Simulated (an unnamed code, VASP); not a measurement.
## PtSe2: VASP beside the unnamed code

Wanted: the spread between two codes on one cell, functional and k mesh. The structure shown is the end of the unnamed-code relaxation below.

Program: the unnamed code. Level of theory: plane waves, with VASP 6.6.1 beside it; PBE with D3(BJ). Results are calculated unless marked as measured.

## Step 1: Starting point

The cell holds 15 atoms: 5 Pt and 10 Se. Its edges and angles: a = 3.758 Å, b = 3.758 Å, c = 37.691 Å, α = 90.0°, β = 90.0°, γ = 120.0°. Vacuum lies along c.

Structure file:

```cif
data_structure
_symmetry_space_group_name_H-M 'P 1'
_symmetry_Int_Tables_number 1
_cell_length_a 3.7576
_cell_length_b 3.7576
_cell_length_c 37.6912
_cell_angle_alpha 90.000
_cell_angle_beta 90.000
_cell_angle_gamma 120.000
_cell_volume 460.90
loop_
_atom_site_label
_atom_site_type_symbol
_atom_site_fract_x
_atom_site_fract_y
_atom_site_fract_z
_atom_site_occupancy
Pt1 Pt 0.00000 0.00000 0.24210 1
Pt2 Pt 0.00000 0.00000 0.37132 1
Pt3 Pt 0.00000 0.00000 0.50000 1
Pt4 Pt 0.00000 0.00000 0.62868 1
Pt5 Pt 0.00000 0.00000 0.75790 1
Se6 Se 0.66667 0.33333 0.20737 1
Se7 Se 0.33333 0.66667 0.27594 1
Se8 Se 0.66667 0.33333 0.33719 1
Se9 Se 0.33333 0.66667 0.40547 1
Se10 Se 0.66667 0.33333 0.46585 1
Se11 Se 0.33333 0.66667 0.53415 1
Se12 Se 0.66667 0.33333 0.59453 1
Se13 Se 0.33333 0.66667 0.66281 1
Se14 Se 0.66667 0.33333 0.72406 1
Se15 Se 0.33333 0.66667 0.79263 1
```

## Step 2: unnamed code: relaxation, PBE with D3(BJ)

The unnamed code runs on its PAW soft_1 files.

This run makes the geometry at which the two programs are then compared.

input.yaml reads:

```yaml
crystal:
  lattice:
    - [3.7278, 0.0, 0.0]
    - [-1.8639, 3.2283695, 0.0]
    - [0.0, 0.0, 37.691163]
  atoms:
    - { symbol: Pt, position: [0.0, 0.0, 0.23302495] }
    - { symbol: Pt, position: [0.0, 0.0, 0.36651248] }
    - { symbol: Pt, position: [0.0, 0.0, 0.5] }
    - { symbol: Pt, position: [0.0, 0.0, 0.63348752] }
    - { symbol: Pt, position: [0.0, 0.0, 0.76697505] }
    - { symbol: Se, position: [0.66666667, 0.33333333, 0.19898563] }
    - { symbol: Se, position: [0.33333333, 0.66666667, 0.26706427] }
    - { symbol: Se, position: [0.66666667, 0.33333333, 0.33247316] }
    - { symbol: Se, position: [0.33333333, 0.66666667, 0.4005518] }
    - { symbol: Se, position: [0.66666667, 0.33333333, 0.46596068] }
    - { symbol: Se, position: [0.33333333, 0.66666667, 0.53403932] }
    - { symbol: Se, position: [0.66666667, 0.33333333, 0.5994482] }
    - { symbol: Se, position: [0.33333333, 0.66666667, 0.66752684] }
    - { symbol: Se, position: [0.66666667, 0.33333333, 0.73293573] }
    - { symbol: Se, position: [0.33333333, 0.66666667, 0.80101437] }
kpoints:
  mp_grid: { grid: [10, 10, 1] }
scf:
  occupations: { method: fermi_dirac, width: 0.02 }
hamiltonian:
  xc: pbe
  pseudopotentials: { kind: paw, paw: { folder: soft_1 } }
  dispersion: d3bj
basis:
  ecutwfc: 600
output:
  forces: true
  stress: true
relax:
  f_tol: 0.005
  max_steps: 70
  cell: { stress_tol: 0.02, p_target: 0, fix: [c, alpha, beta, gamma] }
```

On the command line:

```bash
> dft run input.yaml --threads 8 --pin off --max-ram 18432MiB --backend cpu --events-out ev --progress --plain --runs-dir out
```

Numbers of over 12 decimals in the logs are rounded to 6 here.

Output:

```text
Warning: crystal.symmetry: narrowed to the stabiliser of the fixed cell quantities (relax.cell.fix) — unitary ops 12 → 4. The narrowing is safe, since a smaller group never makes results wrong: the run goes on under it, on as many k-points as the starting group would need, or more. Excluded: 8 operations that would move a fixed cell quantity at a test strain (relax.cell.fix fixes c, alpha, beta, gamma). The cell can leave their symmetry as it relaxes.
Engine: dft, aarch64-unknown-linux-gnu
Pseudopotentials: kind: paw
Pseudopotential: Pt, paw, valence charge 18, recommended cutoff 420 eV (normal), soft_1/Pt.paw
Pseudopotential: Se, paw, valence charge 16, recommended cutoff 420 eV (normal), soft_1/Se.paw
Functional definition: PBE
  parameter kappa = 0.804
  parameter beta = 0.066725
  exchange = pbe_x(kappa = kappa, mu = beta*pi^2/3)
  correlation = pbe_c(beta = beta)
Crystal: 15 atoms, lattice volume = 453.602 Å³
Basis set: ecut = 600 eV, 15193 PW (Γ), exchange–correlation on 60×60×640 points (8 copies of the dense FFT grid, shifted against one another)
Bands: 150, of which v1, the nominal top of the filled ones, is band 125 counted from 1 (124 counted from 0)
Symmetry: 4 space group operations
k-points: 31 of 100
Non-local potential: Pt, projectors of the file, l = 0: 3, l = 1: 2, l = 2: 2, l = 3: 1
Non-local potential: Se, projectors of the file, l = 0: 2, l = 1: 2, l = 2: 3, l = 3: 1
PAW form: soft (Blöchl's): semilocal exchange-correlation on the pseudo side does not see the compensation charge
PAW one-centre angular grid: Pt, 590 points (default); XC on 64 Gauss nodes
PAW one-centre angular grid: Se, 590 points (default); XC on 64 Gauss nodes
Initial density: superposition of atomic densities (neutral atoms: chi_scale 0, normalization atom)
Initial wavefunctions: pseudopotential atomic-orbital guess
Functional: x = pbe(κ = 0.804, μ = 0.219515), c = pbe(β = 0.066725)
SCF iter   1: F=—  HF=-117330.323152 eV  |F-HF|=—  |Δ(HF+E_count)|=         —  Δρ=6.46e-2  dr2=2.09e1  ethr=3.10e-3  ⟨swp⟩=6.4  Hψ=17361  notcnv=0  defer=111
preconditioner: auto → Resta (q_TF=auto, 2.470 Å⁻¹)  ε∞=4.5  [insulator: Δε(μ)=0.510 eV  Ē_g=9.793 eV  σ=0.020 eV  W_gap=1.00  n_scr=142 (ndim 8)  ℏωp=18.3 eV  f_vac=0.329  D(μ)=0.00/eV (n_scr^D=0)  ε∞_Penn≈4.5  vacuum switching on, ρ_ref=7.0e-3 e/Å³]
SCF iter   2: F=—  HF=-117327.064024 eV  |F-HF|=—  |Δ(HF+E_count)|=    3.26e0  Δρ=2.23e-2  dr2=2.97e0  ethr=3.10e-3  ⟨swp⟩=3.0  Hψ=9559  notcnv=0  defer=537
preconditioner: auto → LDOS  [metal: Δε(μ)=0.025 eV  Ē_g=10.050 eV  σ=0.020 eV  W_gap=0.30  n_scr=142 (ndim 8)  ℏωp=18.3 eV  f_vac=0.331  D(μ)=3.72/eV (n_scr^D=14)  β→1.0]
SCF iter   3: F=—  HF=-117326.607557 eV  |F-HF|=—  |Δ(HF+E_count)|=   4.56e-1  Δρ=6.26e-3  dr2=8.45e-2  ethr=1.19e-3  ⟨swp⟩=2.4  Hψ=6406  notcnv=0  defer=479
SCF iter   4: F=—  HF=-117326.624323 eV  |F-HF|=—  |Δ(HF+E_count)|=   1.68e-2  Δρ=2.27e-3  dr2=1.04e-1  ethr=3.38e-5  ⟨swp⟩=3.1  Hψ=9095  notcnv=0  defer=479
SCF iter   5: F=—  HF=-117326.611914 eV  |F-HF|=—  |Δ(HF+E_count)|=   1.24e-2  Δρ=1.21e-3  dr2=6.38e-2  ethr=3.38e-5  ⟨swp⟩=3.0  Hψ=6014  notcnv=0  defer=479
SCF iter   6: F=—  HF=-117326.606231 eV  |F-HF|=—  |Δ(HF+E_count)|=   5.68e-3  Δρ=3.33e-4  dr2=2.11e-3  ethr=2.55e-5  ⟨swp⟩=2.0  Hψ=4970  notcnv=0  defer=479
SCF iter   7: F=—  HF=-117326.606076 eV  |F-HF|=—  |Δ(HF+E_count)|=   1.54e-4  Δρ=1.44e-4  dr2=3.85e-4  ethr=8.45e-7  ⟨swp⟩=2.1  Hψ=5701  notcnv=0  defer=479
SCF iter   8: F=—  HF=-117326.606064 eV  |F-HF|=—  |Δ(HF+E_count)|=   1.16e-5  Δρ=4.07e-5  dr2=7.92e-6  ethr=1.54e-7  ⟨swp⟩=2.0  Hψ=5749  notcnv=0  defer=479
SCF iter   9: F=—  HF=-117326.606491 eV  |F-HF|=—  |Δ(HF+E_count)|=   4.26e-4  Δρ=1.19e-5  dr2=1.15e-6  ethr=3.17e-9  ⟨swp⟩=2.2  Hψ=6356  notcnv=0  defer=479
SCF iter  10: F=—  HF=-117326.606491 eV  |F-HF|=—  |Δ(HF+E_count)|=   5.09e-7  Δρ=5.02e-6  dr2=1.47e-7  ethr=4.59e-10  ⟨swp⟩=2.0  Hψ=5760  notcnv=0  defer=479
SCF iter  11: F=-117326.606491 eV  HF=-117326.606491 eV  |F-HF|=1.40e-8  |Δ(HF+E_count)|=   5.87e-8  Δρ=1.68e-6  dr2=1.14e-8  ethr=4.00e-11  ⟨swp⟩=4.2  Hψ=14127  notcnv=0
SCF 1 converged in 11 iterations: F = -117326.606491 eV  dr2 = 1.14e-8
  greatest PAW one-centre occupation: 1.000 electrons in one spin orbital (limit 2), on the Pt atom at site 3 (counted from 0), in its partial waves of l = 0
relax step   1: F+E_penalty+E_count = -117326.60649118 eV  Δ(F+E_penalty+E_count) = +0.000e0 eV  max|allowed force component| = 4.358e-1 eV/Å  Δτ_max = 0.0000 Å  P = +1.353 GPa  Ω = 453.602 Å³  fix = [c, alpha, beta, gamma]  reactions: c +0.751 GPa; alpha -0.000, beta +0.000, gamma -0.000 GPa/rad  (11 SCF iters, dr2 threshold 1.00e-7 eV, accepted)
[...]
relax step   5: F+E_penalty+E_count = -117326.69607587 eV  Δ(F+E_penalty+E_count) = -1.683e-3 eV  max|allowed force component| = 7.792e-3 eV/Å  Δτ_max = 0.0707 Å  P = +0.029 GPa  Ω = 460.730 Å³  energy of the carried Pulay correction = -1.607e-4 eV  fix = [c, alpha, beta, gamma]  reactions: c +0.012 GPa; alpha -0.000, beta +0.000, gamma -0.000 GPa/rad  (9 SCF iters, dr2 threshold 5.27e-9 eV, accepted)
[...]
relax step   6: F+E_penalty+E_count = -117326.69610094 eV  Δ(F+E_penalty+E_count) = -2.508e-5 eV  max|allowed force component| = 1.763e-3 eV/Å  Δτ_max = 0.0036 Å  P = -0.003 GPa  Ω = 460.895 Å³  energy of the carried Pulay correction = -1.644e-4 eV  fix = [c, alpha, beta, gamma]  reactions: c -0.009 GPa; alpha -0.000, beta +0.000, gamma -0.000 GPa/rad  (7 SCF iters, dr2 threshold 3.79e-9 eV, accepted)
[...]
relax step   7: F+E_penalty+E_count = -117326.69627018 eV  Δ(F+E_penalty+E_count) = -1.692e-4 eV  max|allowed force component| = 1.748e-3 eV/Å  Δτ_max = 0.0000 Å  P = -0.003 GPa  Ω = 460.895 Å³  fix = [c, alpha, beta, gamma]  reactions: c -0.009 GPa; alpha -0.000, beta +0.000, gamma -0.000 GPa/rad  stress off target by 3.99e-4 GPa on what of the cell is left free  SCF on the basis re-selected at this cell (its energy is not comparable with the rows above)  (6 SCF iters)
basis re-selected at this cell: Δ(F+E_penalty+E_count) = -1.692e-4 eV, ΔP = -0.000 GPa vs the last step (what re-selecting the basis moved, of the pressure what is left beyond the Pulay correction that the steps carried, after the strain that the cell walked since its last selection, with what the two solves' SCF thresholds leave and, on support functions, any second-order correction that the steps lacked; it is no measure of the basis error at this ecutwfc). The dense FFT grid was sized anew with the basis: this SCF ran on 32×32×320 points, the steps before it on 30×30×320, so part of this shift can come from that change (see relax.cell in the input reference). [rest of the remark cut]
SCF converged after 6 iterations
Free energy (F): -117326.696270 eV
Harris-Foulkes:  -117326.696270 eV  (|F-HF|=1.80e-9)
Internal energy: -117326.693286 eV  (E = F + TS)
E sigma→0 (E₀):  -117326.694778 eV
Entropy (-TS):   -0.002984 eV (-0.199 meV/atom)
Fermi energy:    6.898135 eV
--- Per-component energies (eV) ---
  E_band       = -6372.812230
  E_kinetic    = 4088.035944
  E_local      = -411248.942012  (includes V_loc(G=0)·N_el)
  E_nonlocal   = -2520.000800
  E_hartree    = 204524.563345
  E_xc         = -2014.358309
  E_vxc        = -2263.387473  (∫ρ·V_xc dr)
  E_paw        = -68723.655517  (= ΣΔE_a)
  E_vpaw       = -3477.646634  (= ΣTr[D̂ρ^β])
  E_aug_tail   = 0.001242  (compensation charges beyond the density's cutoff)
  E_ewald      = 158574.370446
  E_disp       = -6.707626  (pairwise vdW)
  E_smearing   = -0.002984  (= −TS)
  E_closure    = 0.000000  (closes the sum)
  Σ components = -117326.696270   (vs F -117326.696270, Δ=0.00e0)
--- Forces (eV/Å), atoms counted from 1 ---
  atom   1  Pt    -0.00000004     0.00000002    -0.00156549
  atom   2  Pt     0.00000008    -0.00000004     0.00112656
  atom   3  Pt     0.00000000     0.00000000     0.00000000
  atom   4  Pt    -0.00000008     0.00000004    -0.00112656
  atom   5  Pt     0.00000004    -0.00000002     0.00156549
  atom   6  Se     0.00000006    -0.00000004     0.00005192
  atom   7  Se     0.00000011    -0.00000006     0.00022399
  atom   8  Se    -0.00000015     0.00000009     0.00007745
  atom   9  Se    -0.00000014     0.00000008     0.00137421
  atom  10  Se     0.00000003    -0.00000002    -0.00174795
  atom  11  Se    -0.00000003     0.00000002     0.00174795
  atom  12  Se     0.00000014    -0.00000008    -0.00137421
  atom  13  Se     0.00000015    -0.00000009    -0.00007745
  atom  14  Se    -0.00000011     0.00000006    -0.00022399
  atom  15  Se    -0.00000006     0.00000004    -0.00005192
  max |Σ_I F_I| component: 1.90e-19 eV/Å
--- Stress (GPa, compression-positive) ---
       -0.000399       0.000000      -0.000000
        0.000000      -0.000399       0.000000
       -0.000000       0.000000      -0.009364
  P = ⅓ Tr σ = -0.0034 GPa (-0.034 kbar)
--- Relaxed structure (6 steps of the walk, 6 accepted, 1 SCFs on fresh bases) ---
  F+E_penalty+E_count = -117326.69627018 eV   max|allowed force component| = 1.748e-3 eV/Å   (the final SCF, on the basis selected at the relaxed cell)
  cell:  # Å, volume = 460.8953 Å³
    - [3.757648, 0, 0]
    - [-1.878824, 3.254218, 0]
    - [0, 0, 37.691163]
  atoms:
    - { symbol: Pt, position: [-1.7826992863263735e-8, 1.782699286326373e-8, 0.242097] }
    - { symbol: Pt, position: [1.8800944001708074e-8, -1.8800944001708055e-8, 0.371320] }
    - { symbol: Pt, position: [0, 0, 0.5] }
    - { symbol: Pt, position: [-1.8800944001708055e-8, 1.8800944001708065e-8, 0.628680] }
    - { symbol: Pt, position: [1.7826992863263735e-8, -1.782699286326373e-8, 0.757903] }
    - { symbol: Se, position: [0.666667, 0.333333, 0.207374] }
    - { symbol: Se, position: [0.333333, 0.666667, 0.275940] }
    - { symbol: Se, position: [0.666667, 0.333333, 0.337187] }
    - { symbol: Se, position: [0.333333, 0.666667, 0.405466] }
    - { symbol: Se, position: [0.666667, 0.333333, 0.465854] }
    - { symbol: Se, position: [0.333333, 0.666667, 0.534146] }
    - { symbol: Se, position: [0.666667, 0.333333, 0.594534] }
    - { symbol: Se, position: [0.333333, 0.666667, 0.662813] }
    - { symbol: Se, position: [0.666667, 0.333333, 0.724060] }
    - { symbol: Se, position: [0.333333, 0.666667, 0.792626] }
```

Together with any earlier pass of the relaxation (not shown), it took 6.7 min on 8 threads of Arm Neoverse N1, shared host.

(Continued in part 2 of 2.)

[Lines on the potential files, build, host, timing and source positions are cut from VASP's logs without a mark.]

[Logs are printed without paths, hosts, clocks, repeated set-up lines and the standing remarks that a program may print on its own settings, such as how far it seeks lower states.]

[Hosts, paths, dates, database ids (printed as entryN), source tags and the programs' standing remarks are cut or masked in the printed files.]

[VASP runs that did not converge can be left out without a line of their own.]
